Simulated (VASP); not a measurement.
Runs of VASP 6.6.1 on Ni5C2. The cell holds a slab with vacuum, 7 atoms: a = 2.492 Å, b = 2.492 Å, c = 23.486 Å, α = 90.00°, β = 90.00°, γ = 120.00°. The cell was built by a generator and needn't be a form met in nature.

```tsv
level	potentials or basis	gap on the mesh (eV)	moment (μB)	largest force (eV/Å)
PBE	VASP PAW PBE potentials, release 64 (Ni, C)	none	3.42	0.17
LDA	VASP PAW LDA potentials, release 64 (Ni, C)	none	(a)	0.73
PBE+D4	VASP PAW PBE potentials, release 64 (Ni, C)	none	3.42	0.25
PBE+TS	VASP PAW PBE potentials, release 64 (Ni, C)	none	3.42	0.44
PBE+D3(BJ)	VASP PAW PBE potentials, release 64 (Ni, C)	none	3.42	0.25
```

Alike in all rows: task single point; spin collinear, ferromagnetic start; cell as given; k mesh 12 × 12 × 1; cutoff (eV) 520; smearing fermi-dirac 0.05 eV.

Task: Fill in the values left out.

Result: (a) 3.01.

Caveats: atom-pairwise D2, TS and ULG terms overbind metals (some runs).

A gap of «none» marks a metal or a gap under the smearing width.

Run times: 5 timed runs behind this (inputs of 7 atoms) needed 6.4 to 8.8 min of wall time each (median 8.4 min), on one MPI rank of Intel Xeon Platinum 8488C (Sapphire Rapids). The hosts were shared with other jobs, which can slow a run.
